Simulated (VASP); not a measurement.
VASP runs on CsPbCl₃ (space group Pm-3m) share one base input (PBE GGA, plane waves, VASP's PBE PAW potentials (set 64)) and change the settings named in each case.

POSCAR:
```
CsPbCl3
1
    5.5844190000     0.0000000000     0.0000000000
    0.0000000000     5.5844190000     0.0000000000
    0.0000000000     0.0000000000     5.5844190000
Cs Pb Cl
1 1 3
Direct
  0.0000000000   0.0000000000   0.0000000000
  0.5000000000   0.5000000000   0.5000000000
  0.0000000000   0.5000000000   0.5000000000
  0.5000000000   0.0000000000   0.5000000000
  0.5000000000   0.5000000000   0.0000000000
```

**INCAR**
```
ALGO = Normal
EDIFF = 1E-6
ENCUT = 300
GGA = PE
ISIF = 2
ISMEAR = 0
LASPH = .TRUE.
LCHARG = .FALSE.
LMAXMIX = 4
LREAL = .FALSE.
LWAVE = .FALSE.
NELM = 100
PREC = Accurate
SIGMA = 0.01
SYSTEM = CsPbCl3
```

File KPOINTS:
```
Automatic
0
gamma
3 3 3
```

POTCAR, in this order: Cs_sv Pb_d Cl (PBE.64 set). Program: vasp_std.

```tsv
change	E(σ→0) (eV/atom)	pressure (GPa)
base run	-3.5140	1.47
GGA removed, POTCAR Cs_sv Pb_d Cl (LDA.64 set)	-3.9037	___
GGA_COMPAT = .FALSE., LNONCOLLINEAR = .TRUE., LSORBIT = .TRUE., MAGMOM = 0.0 0.0 0.0 0.0 0.0 0.0 0.0 0.0 0.0 0.0 0.0 0.0 0.0 0.0 0.0, program vasp_ncl	-3.6158	1.35
KPOINTS 1×1×1 Γ-centred mesh	-4.1742	-1.60
```

Question: Fill in the missing entries.

Answer: 
- GGA removed, POTCAR Cs_sv Pb_d Cl (LDA.64 set), pressure (GPa): -1.53

Energies of different potentials or functionals have different zeros.  Unless said otherwise, spin-orbit coupling is left out, though it shifts the bands of the heavy elements here. At 300 eV the pressure can carry a Pulay error.

Left out are runs that ran out of time, are held back, or changed the cell or the kind of run, fixed moments of cells without a moment, rows past the twelfth, gaps on odd meshes, pressures of charged cells and columns that move by less than the noise.

The structure comes from a computed database's CsPbCl3 entry; how it stands against other phases isn't given here. The cell was not relaxed at this level, its lattice was scaled by up to 2.5 %.
